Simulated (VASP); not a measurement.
# SiGe in VASP: a series of runs

Runs on SiGe. Level: PBE+D3(BJ). Tasks: single point.

Program: VASP 6.6.1. These are calculated values, not measurements. Logs are shortened: lines on timing, memory, paths and dates and some standing lists are left out, and cuts for length are marked.

**1. The cell of the first run**

The cell holds a slab with vacuum, 2 atoms: a = 4.027 Å, b = 4.027 Å, c = 28.000 Å, α = 90.00°, β = 90.00°, γ = 120.00°.

**2. Single point, PBE+D3(BJ)**

Input file INCAR:

```
  ALGO = Normal
  DIPOL = 0.5 0.5 0.500
  EDIFF = 1E-6
  ENCUT = 410
  GGA = PE
  GGA_COMPAT = F
  IDIPOL = 3
  ISIF = 2
  ISMEAR = 0
  IVDW = 12
  LASPH = T
  LCHARG = F
  LDIPOL = T
  LREAL = F
  LWAVE = F
  NBANDS = 16
  NELM = 120
  NELMDL = -8
  PREC = Accurate
  SIGMA = 0.1
```

Input file KPOINTS:

```
k-points
0
Gamma
  12 12 1
```

Input file POSCAR:

```
SiGe
1.0
    4.0270000000      0.0000000000      0.0000000000
   -2.0135000000      3.4874843011      0.0000000000
    0.0000000000      0.0000000000     28.0000000000
Si Ge
1 1
Direct
    0.3333333333      0.6666666667      0.5127500000
    0.6666666667      0.3333333333      0.4872500000
```

Potentials or basis: VASP PAW PBE potentials, release 64 (Si, Ge_d).

Run with:

```console
cat potpaw_PBE.64/Si/POTCAR potpaw_PBE.64/Ge_d/POTCAR > POTCAR
mpirun -np 1 vasp_std > vasp.out
```

OUTCAR:

```text
EDIFF = 1E-6
   ENCUT = 410
   GGA = PE
   ISIF = 2
   ISMEAR = 0
   IVDW = 12
   LASPH = T
   LREAL = F
   NELM = 120
   NELMDL = -8
   PREC = Accurate
 IVDW          = 12

 ion  position               nearest neighbor table
   1  0.333  0.667  0.513-   2 2.43   2 2.43   2 2.43
   2  0.667  0.333  0.487-   1 2.43   1 2.43   1 2.43

  LATTYP: Found a hexagonal cell.
 ALAT       =     4.0270000000
 C/A-ratio  =     6.9530667991

  Lattice vectors:

 A1 = (   4.0270000000,   0.0000000000,   0.0000000000)
 A2 = (  -2.0135000000,   3.4874843011,   0.0000000000)
 A3 = (   0.0000000000,   0.0000000000,  28.0000000000)

Analysis of symmetry for initial positions (statically):
=====================================================================
 Subroutine PRICEL returns:
 Original cell was already a primitive cell.

 Routine SETGRP: Setting up the symmetry group for a
 hexagonal supercell.

 Subroutine GETGRP returns: Found  6 space group operations
 (whereof  6 operations were pure point group operations)
 out of a pool of 24 trial point group operations.

The static configuration has the point symmetry C_3v.

Analysis of symmetry for dynamics (positions and initial velocities):
=====================================================================
 Subroutine PRICEL returns:
 Original cell was already a primitive cell.

 Routine SETGRP: Setting up the symmetry group for a
 hexagonal supercell.

 Subroutine GETGRP returns: Found  6 space group operations
 (whereof  6 operations were pure point group operations)
 out of a pool of 24 trial point group operations.

The dynamic configuration has the point symmetry C_3v.

 Subroutine INISYM returns: Found  6 space group operations
 (whereof  6 operations are pure point group operations),
 and found     1 'primitive' translations

----------------------------------------------------------------------------------------

                                     Primitive cell

  volume of cell :     393.2348

  direct lattice vectors                    reciprocal lattice vectors
     4.027000000  0.000000000  0.000000000     0.248323814  0.143369821  0.000000000
    -2.013500000  3.487484301  0.000000000     0.000000000  0.286739642  0.000000000
     0.000000000  0.000000000 28.000000000     0.000000000  0.000000000  0.035714286

  length of vectors
     4.027000000  4.027000000 28.000000000     0.286739642  0.286739642  0.035714286

  position of ions in fractional coordinates (direct lattice)
     0.333333333  0.666666667  0.512750000
     0.666666667  0.333333333  0.487250000

  ion indices of the primitive-cell ions
   primitive index   ion index
                 1           1
                 2           2

----------------------------------------------------------------------------------------

 KPOINTS: k-points

Automatic generation of k-mesh.
 Grid dimensions read from file:
 generate k-points for:   12   12    1

 Generating k-lattice:

  Cartesian coordinates                     Fractional coordinates (reciprocal lattice)
     0.020693651  0.011947485  0.000000000     0.083333333  0.000000000  0.000000000
     0.000000000  0.023894970  0.000000000     0.000000000  0.083333333  0.000000000
     0.000000000  0.000000000  0.035714286     0.000000000  0.000000000  1.000000000

  Length of vectors
     0.023894970  0.023894970  0.035714286

  Shift w.r.t. Gamma in fractional coordinates (k-lattice)
     0.000000000  0.000000000  0.000000000

 Subroutine IBZKPT returns following result:
 ===========================================

 Found     19 irreducible k-points:

 Following reciprocal coordinates:
            Coordinates               Weight
  0.000000  0.000000  0.000000      1.000000
  0.083333  0.000000  0.000000      6.000000
  0.166667  0.000000  0.000000      6.000000
  0.250000  0.000000  0.000000      6.000000
  0.333333  0.000000  0.000000      6.000000
  0.416667  0.000000  0.000000      6.000000
[... 11 lines left out ...]
  0.333333  0.250000  0.000000     12.000000
  0.333333  0.333333  0.000000      2.000000
   k-points           NKPTS =     19   k-points in BZ     NKDIM =     19   number of bands    NBANDS=     16
   number of dos      NEDOS =    301   number of ions     NIONS =      2
   total plane-waves  NPLWV = 150528
   dimension x,y,z NGX =    28 NGY =   28 NGZ =  192
   dimension x,y,z NGXF=    56 NGYF=   56 NGZF=  384
   ions per type =               1   1
   NGX,Y,Z   is equivalent  to a cutoff of  11.56, 11.56, 11.40 a.u.
   NGXF,Y,Z  is equivalent  to a cutoff of  23.12, 23.12, 22.80 a.u.
 SYSTEM =  unknown system
   PREC   = accura    normal or accurate (medium, high low for compatibility)
   ISTART =      0    job   : 0-new  1-cont  2-samecut
   ICHARG =      2    charge: 1-file 2-atom 10-const
   ISPIN  =      1    spin polarized calculation?
   LNONCOLLINEAR =      F non collinear calculations
   LSORBIT =      F    spin-orbit coupling
   LASPH  =      T    aspherical Exc in radial PAW
   ENCUT  =  410.0 eV  30.13 Ry    5.49 a.u.   6.65  6.65 46.23*2*pi/ulx,y,z
   NELM   =    120;   NELMIN=  2; NELMDL= -8     # of ELM steps
   EDIFF  = 0.1E-05   stopping-criterion for ELM
   LREAL  =      F    real-space projection
   EDIFFG = 0.1E-04   stopping-criterion for IOM
   NSW    =      0    number of steps for IOM
   IBRION =     -1    ionic relax: 0-MD 1-quasi-New 2-CG
   NFREE  =      0    steps in history (QN), initial steepest desc. (CG)
   ISIF   =      2    stress and relaxation
   ISYM   =      2    0-nonsym 1-usesym 2-fastsym
   POTIM  = 0.5000    time-step for ionic-motion
   TEBEG  =    0.0;   TEEND  =   0.0 temperature during run
   PSTRESS=    0.0 pullay stress
   NELECT =      18.0000    total number of electrons
   NUPDOWN=      -1.0000    fix difference up-down
   EMIN   =  10.00;   EMAX   =-10.00  energy-range for DOS
   EFERMI =   0.00;   METHOD = LEGACY
   ISMEAR =     0;   SIGMA  =   0.10  broadening in eV -4-tet -1-fermi 0-gaus
   EFERMI_NEDOS =   21; number of points for ismear=-14 and -15
   IALGO  =     38    algorithm
   IMIX   =      4    mixing-type and parameters
     AMIX     =   0.40;   BMIX     =  1.00
     AMIX_MAG =   1.60;   BMIX_MAG =  1.00
  volume/ion in A,a.u.               =     196.62      1326.84
  Fermi-wavevector in a.u.,A,eV,Ry     =   0.585619  1.106659  4.666110  0.342949
  Thomas-Fermi vector in A             =   1.631779
   LORBIT       =      0    0 simple, 1 ext, 2 COOP (PROOUT), +10 PAW based schemes
   GGA     = PE    functional components
   LHFCALC =     F    Hartree Fock is set to
   AEXX    =    0.0000 exact exchange contribution
   IVDW    =    12    specifies the selected vdW correction
   LEPSILON=     F    determine dielectric tensor
   LRPA    =     F    only Hartree local field effects (RPA)
 non-spin polarized calculation
 Gauss-broadening in eV      SIGMA  =   0.10
  energy-cutoff  :      410.00
  volume of cell :      393.23
 maximum number of plane-waves:      7497
 NGX is ok and might be reduce to    28
   NGX = 13   NGY = 13   NGZ = 93

 dipolmoment           0.000000      0.000000     -0.000003 electrons x Angstroem

 number of electron      17.9999998 magnetization

 dipolmoment           0.000000      0.000000      0.009553 electrons x Angstroem

 Free energy of the ion-electron system (eV)
  ---------------------------------------------------
  ext. energy  EPLUGINS =         0.00000000
  ---------------------------------------------------
  free energy    TOTEN  =        -8.69363972 eV

  energy without entropy =       -8.69207255  energy(sigma->0) =       -8.69285614

 E-fermi :  -3.5123     XC(G=0):  -1.6077

 val. band max:       -3.5127158038   @ k =   0.3333   0.3333   0.0000
 cond. band min:      -3.5119700961   @ k =   0.3333   0.3333   0.0000
 fundamental gap:      0.0007457078
 Fermi energy:        -3.5123429503

 k-point     1 :       0.0000    0.0000    0.0000
  band No.  band energies     occupation
      1     -27.7840      2.00000
      2     -27.7531      2.00000
      3     -27.7531      2.00000
      4     -27.6896      2.00000
      5     -27.6896      2.00000
      6     -14.1769      2.00000
[... 8 lines left out ...]
     15       1.0223      0.00000
     16       1.3782      0.00000

 k-point     2 :       0.0833    0.0000    0.0000
  band No.  band energies     occupation
      1     -27.7837      2.00000
      2     -27.7533      2.00000
      3     -27.7531      2.00000
      4     -27.6897      2.00000
      5     -27.6892      2.00000
      6     -14.1031      2.00000
[... 8 lines left out ...]
     15       1.1017      0.00000
     16       1.4323      0.00000

 k-point     3 :       0.1667    0.0000    0.0000
  band No.  band energies     occupation
      1     -27.7829      2.00000
      2     -27.7538      2.00000
      3     -27.7532      2.00000
      4     -27.6898      2.00000
      5     -27.6879      2.00000
      6     -13.8835      2.00000
[... 8 lines left out ...]
     15       1.3256      0.00000
     16       1.5733      0.00000

 k-point     4 :       0.2500    0.0000    0.0000
  band No.  band energies     occupation
      1     -27.7818      2.00000
      2     -27.7545      2.00000
      3     -27.7533      2.00000
      4     -27.6899      2.00000
      5     -27.6862      2.00000
      6     -13.5259      2.00000
[... 8 lines left out ...]
     15       1.8958      0.00000
     16       2.1439      0.00000
[... 229 lines left out ...]
 k-point    17 :       0.2500    0.2500    0.0000
  band No.  band energies     occupation
      1     -27.7797      2.00000
      2     -27.7555      2.00000
      3     -27.7540      2.00000
      4     -27.6888      2.00000
      5     -27.6843      2.00000
      6     -12.3504      2.00000
[... 8 lines left out ...]
     15       3.1582      0.00000
     16       3.3770      0.00000

 k-point    18 :       0.3333    0.2500    0.0000
  band No.  band energies     occupation
      1     -27.7792      2.00000
      2     -27.7556      2.00000
      3     -27.7542      2.00000
      4     -27.6883      2.00000
      5     -27.6843      2.00000
      6     -11.8777      2.00000
[... 8 lines left out ...]
     15       3.5216      0.00000
     16       3.9989      0.00000

 k-point    19 :       0.3333    0.3333    0.0000
  band No.  band energies     occupation
      1     -27.7791      2.00000
      2     -27.7555      2.00000
      3     -27.7543      2.00000
      4     -27.6877      2.00000
      5     -27.6847      2.00000
      6     -11.6118      2.00000
[... 8 lines left out ...]
     15       3.1613      0.00000
     16       3.2727      0.00000

------------------------ aborting loop because EDIFF is reached ----------------------------------------

 vacuum level on the upper side and lower side of the slab       (xc-potential included)         0.052        -0.068

 Edisp (eV)   -0.32586

 E8    (eV) :    -0.1501

  FORCE on cell =-STRESS in cart. coord.  units (eV):
  Direction    XX          YY          ZZ          XY          YZ          ZX
  --------------------------------------------------------------------------------------
  -------------------------------------------------------------------------------------
  Total      -2.02361    -2.02361    -0.46398     0.00000    -0.00000     0.00000
  in kB      -8.24489    -8.24489    -1.89041     0.00000    -0.00000     0.00000
  external pressure =       -6.13 kB  Pullay stress =        0.00 kB

 VOLUME and BASIS-vectors are now :
 -----------------------------------------------------------------------------
  energy-cutoff  :      410.00
  volume of cell :      393.23
      direct lattice vectors                 reciprocal lattice vectors
     4.027000000  0.000000000  0.000000000     0.248323814  0.143369821  0.000000000
    -2.013500000  3.487484301  0.000000000     0.000000000  0.286739642  0.000000000
     0.000000000  0.000000000 28.000000000     0.000000000  0.000000000  0.035714286

 POSITION                                       TOTAL-FORCE (eV/Angst)
 -----------------------------------------------------------------------------------
     -0.00000      2.32499     14.35700        -0.000000      0.000000     -0.570720
      2.01350      1.16249     13.64300         0.000000     -0.000000      0.570720
 -----------------------------------------------------------------------------------
    total drift:                                0.000003     -0.000003      0.000392

  FREE ENERGIE OF THE ION-ELECTRON SYSTEM (eV)
  ---------------------------------------------------
  free  energy   TOTEN  =        -9.0194979141 eV

  energy  without entropy=       -9.0179307426  energy(sigma->0) =       -9.01871433

 vacuum level on the upper side and lower side of the slab         1.121         0.998
```

It took 2.5 min on 1 thread of Intel Xeon 8481C, shared host; peak memory 0.42 GiB.

What came out:

| Quantity | Value |
| --- | --- |
| Free energy | -9.0195 eV |
| Largest force | 0.571 eV/Å |
| Band gap on the k mesh | zero (filled and empty bands touch) |
| Dispersion energy per atom | -0.163 eV |

Forces in eV/Å, atoms in the order of the input:
```
Si   0.000  0.000 -0.571
Ge   0.000  0.000  0.571
```

**3. Single point, PBE+D3(BJ)**

This run uses another cell than the first one.

Input file INCAR:

```
SYSTEM = SiGe
ALGO = Normal
DIPOL = 0.5 0.5 0.500
EDIFF = 1E-6
ENCUT = 410
GGA = PE
GGA_COMPAT = .FALSE.
IDIPOL = 3
ISIF = 2
ISMEAR = 0
IVDW = 12
LASPH = .TRUE.
LCHARG = .FALSE.
LDIPOL = .TRUE.
LREAL = .FALSE.
LWAVE = .FALSE.
NBANDS = 16
NELM = 120
NELMDL = -8
PREC = Accurate
SIGMA = 0.1
```

Input file KPOINTS:

```
k-points
0
G
  12 12 1
  0 0 0
```

Input file POSCAR:

```
SiGe
1.0
    3.9770000000      0.0000000000      0.0000000000
   -1.9885000000      3.4441830309      0.0000000000
    0.0000000000      0.0000000000     28.0000000000
Si Ge
1 1
Direct
    0.3333333333      0.6666666667      0.5051071429
    0.6666666667      0.3333333333      0.4948928571
```

Potentials or basis: VASP PAW PBE potentials, release 64 (Si, Ge_d).

Run with:

```console
cat potpaw_PBE.64/Si/POTCAR potpaw_PBE.64/Ge_d/POTCAR > POTCAR
mpirun -np 1 vasp_std > vasp.out
```

Run time: 3.7 min. Hardware: 1 thread of Intel Xeon (Emerald Rapids), shared host; peak memory 0.42 GiB.

The run converged. Its results:

| Property | Result |
| --- | --- |
| Free energy | -9.0361 eV |
| Largest force | 0.318 eV/Å |
| Band gap on the k mesh | 0.01 eV |
| Dispersion energy per atom | -0.168 eV |

Forces on the atoms (eV/Å):
```
Si   0.000  0.000  0.318
Ge   0.000  0.000 -0.318
```

Levels at points of the mesh, in eV from the valence-band top:
```
           k point  band 6  band 7  band 8  band 9  band 10  band 11  band 12  band 13
(0.00, 0.00, 0.00)  -11.67   -3.10   -1.54   -1.54     0.28     2.94     2.99     2.99
(0.50, 0.00, 0.00)   -9.64   -7.69   -2.97   -1.02     0.74     0.75     5.80     6.37
```

Caveat: semilocal functionals underestimate gaps, and a narrow one can read as zero.

(Continued in part 2 of 2.)
